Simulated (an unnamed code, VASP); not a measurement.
# Te2Pd in two plane-wave programs

Aim: how closely do two programs agree when they are given the same cell, functional and k mesh? The cell is taken from a series of runs on this material, whose earlier steps may have relaxed, scaled, displaced or heated it; both programs get it as it stands.

Method: plane waves, with VASP 6.6.1 beside it; LDA, in the unnamed code.

## (1) The structure

The cell holds 3 atoms: 1 Pd and 2 Te. Its edges and angles: a = 3.825 Å, b = 3.825 Å, c = 31.000 Å, α = 90.0°, β = 90.0°, γ = 120.0°. Vacuum lies along c.

## (2) the unnamed code: zone-centre phonons, LDA

The unnamed code runs on its PAW soft_1 files.

Second derivatives magnify differences that forces hide, and they need a tight electronic threshold.

Input file input.yaml:

```yaml
crystal:
  lattice:
    - [3.8253868206, 0.0, 0.0]
    - [-1.9126934103, 3.3128821659, 0.0]
    - [0.0, 0.0, 31.0]
  atoms:
    - { symbol: Pd, position: [0.3333333333, 0.6666666667, 0.3225806452] }
    - { symbol: Te, position: [0.6666666667, 0.3333333333, 0.3709777295] }
    - { symbol: Te, position: [0.6666666667, 0.3333333333, 0.2741835608] }
  periodic: [true, true, false]
kpoints:
  mp_grid: { grid: [15, 15, 1] }
hamiltonian:
  xc: lda
  pseudopotentials: { kind: paw, paw: { folder: soft_1 }, xc_functional: pbe }
scf:
  occupations: { method: methfessel_paxton, width: 0.2 }
output:
  eigenvalues: true
phonons:
  method: dfpt
```

Command:

```sh
$ dft run input.yaml --threads 4 --pin off --max-ram 16384MiB --backend cpu --events-out ev --progress --plain --runs-dir out
```

Numbers of over 12 decimals in the logs are rounded to 6 here.

Output:

```text
Warning: crystal.symmetry: narrowed to the stabiliser of the run's FFT grids — unitary ops 12 → 6. A phonons.method: dfpt run fills in the rows of the dynamical matrix that it does not solve by its symmetry operations, which is exact only for operations that map its FFT grids onto themselves: filled in by any other, the frequencies could depend on the order in which like atoms are typed, or, by more than the grids' own error, on where the crystal sits among the grids' points. Excluded: 6 operations. The run can therefore solve more perturbations, solve them on more k-points, or both, and cost more. [rest of the remark cut]
Engine: dft, aarch64-unknown-linux-gnu
Pseudopotentials: kind: paw
Pseudopotential: Pd, paw, valence charge 18, recommended cutoff 420 eV (normal), soft_1/Pd.paw
Pseudopotential: Te, paw, valence charge 16, recommended cutoff 420 eV (normal), soft_1/Te.paw
Functional definition: SPW92
  exchange = slater_x
  correlation = pw_c
Crystal: 3 atoms, lattice volume = 392.865 Å³
Basis set: ecut = 420 eV, 7675 PW (Γ), exchange–correlation on 54×54×432 points (8 copies of the dense FFT grid, shifted against one another)
Bands: 30, of which v1, the nominal top of the filled ones, is band 25 counted from 1 (24 counted from 0)
Symmetry: 12 space group operations
k-points: 64 of 225 (irreducible under 2 space group operations, time reversal used)
Non-local potential: Pd, projectors of the file, l = 0: 2, l = 1: 2, l = 2: 2, l = 3: 1
Non-local potential: Te, projectors of the file, l = 0: 2, l = 1: 2, l = 2: 2, l = 3: 1
PAW form: soft (Blöchl's): semilocal exchange-correlation on the pseudo side does not see the compensation charge
PAW frozen core: Pd, regenerated for the run's functional, and the local potential with it (the file was generated under x = pbe(κ = 0.804, μ = 0.219515), c = pbe(β = 0.066725))
PAW frozen core: Te, regenerated for the run's functional, and the local potential with it (the file was generated under x = pbe(κ = 0.804, μ = 0.219515), c = pbe(β = 0.066725))
PAW one-centre angular grid: Pd, 590 points (default); XC on 64 Gauss nodes
PAW one-centre angular grid: Te, 590 points (default); XC on 64 Gauss nodes
Initial density: superposition of atomic densities (neutral atoms: chi_scale 0, normalization atom)
Initial wavefunctions: pseudopotential atomic-orbital guess
Functional: x = slater, c = lda
SCF iter   1: F=—  HF=-20502.212722 eV  |F-HF|=—  |Δ(HF+E_count)|=         —  Δρ=6.04e-2  dr2=2.20e1  ethr=3.10e-3  ⟨swp⟩=16.7  Hψ=14400  notcnv=0
preconditioner: auto → LDOS  [metal: Δε(μ)=0.066 eV  Ē_g=7.835 eV  σ=0.200 eV  W_gap=0.27  n_scr=36 (ndim 8)  ℏωp=8.8 eV  f_vac=0.768  D(μ)=2.63/eV (n_scr^D=10)  β→1.0]
SCF iter   2: F=—  HF=-20499.841212 eV  |F-HF|=—  |Δ(HF+E_count)|=    2.37e0  S|Δr|=    0.00e0  Δρ=1.86e-2  dr2=1.65e0  ethr=3.10e-3  ⟨swp⟩=4.0  Hψ=5512  notcnv=0  defer=2
SCF iter   3: F=—  HF=-20499.486205 eV  |F-HF|=—  |Δ(HF+E_count)|=   3.55e-1  S|Δr|=    0.00e0  Δρ=1.42e-2  dr2=8.03e-1  ethr=3.10e-3  ⟨swp⟩=4.2  Hψ=5478  notcnv=0  defer=2
SCF iter   4: F=—  HF=-20499.285778 eV  |F-HF|=—  |Δ(HF+E_count)|=   2.00e-1  S|Δr|=    0.00e0  Δρ=5.04e-3  dr2=9.95e-2  ethr=1.61e-3  ⟨swp⟩=3.9  Hψ=4647  notcnv=0  defer=2
SCF iter   5: F=—  HF=-20499.267194 eV  |F-HF|=—  |Δ(HF+E_count)|=   1.86e-2  S|Δr|=    0.00e0  Δρ=1.01e-3  dr2=6.74e-3  ethr=1.99e-4  ⟨swp⟩=3.1  Hψ=4052  notcnv=0  defer=3
SCF iter   6: F=—  HF=-20499.267140 eV  |F-HF|=—  |Δ(HF+E_count)|=   5.44e-5  S|Δr|=    0.00e0  Δρ=2.20e-4  dr2=2.56e-4  ethr=1.35e-5  ⟨swp⟩=2.2  Hψ=3138  notcnv=0  defer=3
SCF iter   7: F=—  HF=-20499.267068 eV  |F-HF|=—  |Δ(HF+E_count)|=   7.11e-5  S|Δr|=    0.00e0  Δρ=5.32e-5  dr2=1.93e-5  ethr=5.12e-7  ⟨swp⟩=3.0  Hψ=4253  notcnv=0  defer=3
SCF iter   8: F=—  HF=-20499.267066 eV  |F-HF|=—  |Δ(HF+E_count)|=   2.15e-6  S|Δr|=    0.00e0  Δρ=1.48e-5  dr2=1.74e-6  ethr=3.85e-8  ⟨swp⟩=3.6  Hψ=4079  notcnv=0  defer=3
SCF iter   9: F=—  HF=-20499.267142 eV  |F-HF|=—  |Δ(HF+E_count)|=   7.56e-5  S|Δr|=    0.00e0  Δρ=3.63e-6  dr2=6.47e-8  ethr=3.47e-9  ⟨swp⟩=3.6  Hψ=4138  notcnv=0  defer=3
SCF iter  10: F=—  HF=-20499.267142 eV  |F-HF|=—  |Δ(HF+E_count)|=   5.97e-9  S|Δr|=    0.00e0  Δρ=1.02e-6  dr2=6.41e-9  ethr=1.29e-10  ⟨swp⟩=3.0  Hψ=3864  notcnv=0  defer=3
SCF iter  11: F=—  HF=-20499.267142 eV  |F-HF|=—  |Δ(HF+E_count)|=   9.01e-9  S|Δr|=    0.00e0  Δρ=3.89e-7  dr2=6.21e-10  ethr=1.28e-11  ⟨swp⟩=3.0  Hψ=3985  notcnv=0  defer=3
SCF iter  12: F=—  HF=-20499.267142 eV  |F-HF|=—  |Δ(HF+E_count)|=   2.62e-9  S|Δr|=    0.00e0  Δρ=5.82e-8  dr2=1.78e-11  ethr=1.24e-12  ⟨swp⟩=3.6  Hψ=4397  notcnv=0  defer=3
SCF iter  13: F=-20499.267142 eV  HF=-20499.267142 eV  |F-HF|=9.82e-11  |Δ(HF+E_count)|=  8.37e-11  S|Δr|=    0.00e0  Δρ=3.47e-8  dr2=7.30e-12  ethr=1.00e-12  ⟨swp⟩=16.3  Hψ=14987  notcnv=0
SCF 1 converged in 13 iterations: F = -20499.267142 eV  dr2 = 7.30e-12
  greatest PAW one-centre occupation: 0.999 electrons in one spin orbital (limit 2), on the Te atom at site 2 (counted from 0), in its partial waves of l = 2
DFPT response loops at Γ: preconditioner auto → none (partly filled bands, converged f_vac=0.770); β = 0.50; Broyden in place of MSR1
SCF converged after 13 iterations
Stability not checked: this state was not tested for a lower state beside it, because cold or Methfessel-Paxton smearing, or corrected tetrahedra, fill the levels in a way that the test cannot read (fill_not_monotonic; see scf.lower_state_search)
Free energy (F): -20499.267142 eV
Harris-Foulkes:  -20499.267142 eV  (|F-HF|=9.82e-11)
Internal energy: -20499.254951 eV  (E = F + TS)
E sigma→0 (E₀):  -20499.264094 eV
Entropy (-TS):   -0.012191 eV (-4.064 meV/atom)
Fermi energy:    -4.380610 eV
Step filling:    the computed levels leave a gap of 0.0382 eV = 0.2 smearing widths at the electron count; against every level under it full and every level over it empty, smearing changes F+E_penalty+E_count by -4.085 meV and its σ→0 estimate by -1.037 meV
--- Per-component energies (eV) ---
  E_band       = -1552.990178
  E_kinetic    = 796.848000
  E_local      = -117287.791102  (includes V_loc(G=0)·N_el)
  E_nonlocal   = 518.137589
  E_hartree    = 58011.840169
  E_xc         = -382.378835
  E_vxc        = -380.871705  (∫ρ·V_xc dr)
  E_paw        = -12719.272255  (= ΣΔE_a)
  E_vpaw       = -1222.993486  (= ΣTr[D̂ρ^β])
  E_aug_tail   = 0.000336  (compensation charges beyond the density's cutoff)
  E_ewald      = 50561.323129
  E_core_change = 2.038019  (= ΣΔE_core)
  E_smearing   = -0.012191  (= −TS)
  E_closure    = -0.000000  (closes the sum)
  Σ components = -20499.267142   (vs F -20499.267142, Δ=0.00e0)
--- Band table (eV; the first three rows and the last of 64) ---
  k-point 0: bands = [... 21 lower, -6.9322, -5.4113, -3.4433, -3.4433, -3.2335, -3.2335, -1.0484 (-1.0485°), -0.4737, ... 1 higher]
  k-point 1: bands = [... 21 lower, -6.9570, -5.3493, -3.8015, -3.5756, -3.5045, -3.2281, -0.8345 (-0.8349°), -0.3039, ... 1 higher]
  k-point 2: bands = [... 21 lower, -7.0423, -5.2146, -4.5180, -4.0848, -3.9217, -3.2142, -0.5682 (-0.5689°), -0.0837, ... 1 higher]
  k-point 63: bands = [... 21 lower, -7.8670, -6.8811, -6.7166, -5.9171, -4.2571, -3.1826, -0.4663, 1.2083, ... 1 higher]
  ° read free of the cell's end (the report's vacuum.weakly_bound_levels)
--- Phonons (Γ-DFPT): 6 representative perturbations + reference, on 64 of 225 k-points (Σ response iterations 30) ---
  ASR residual: 1.127e-4 → 0.000e0 eV/Å²; symmetrization residual: 4.789e-5 eV/Å²
  The last average, over the group as it would stand without the narrowing to the FFT grids, took up to 1.466e-5 eV/Å² of the zone centre's force constants
  ASR residual per site (eV/Å²): 1.13e-4 2.86e-5 2.22e-5
  Γ frequencies (cm⁻¹): 0.00 0.00 0.00 97.55 97.55 139.64 150.68 154.80 154.80
  non-analytic LO–TO correction: not included (Born effective charges unavailable; polar crystals: no LO–TO splitting at Γ)
```

It took 3.7 min on 4 threads of Arm Neoverse V1, shared host; peak memory 2.3 GiB.

(Continued in part 2 of 2.)

[Lines on the potential files, build, host, timing and source positions are cut from VASP's logs without a mark.]

[Logs are printed without paths, hosts, clocks, repeated set-up lines and the standing remarks that a program may print on its own settings, such as how far it seeks lower states.]

[Hosts, paths, dates, database ids (printed as entryN), source tags and the programs' standing remarks are cut or masked in the printed files.]

[VASP runs that did not converge can be left out without a line of their own.]
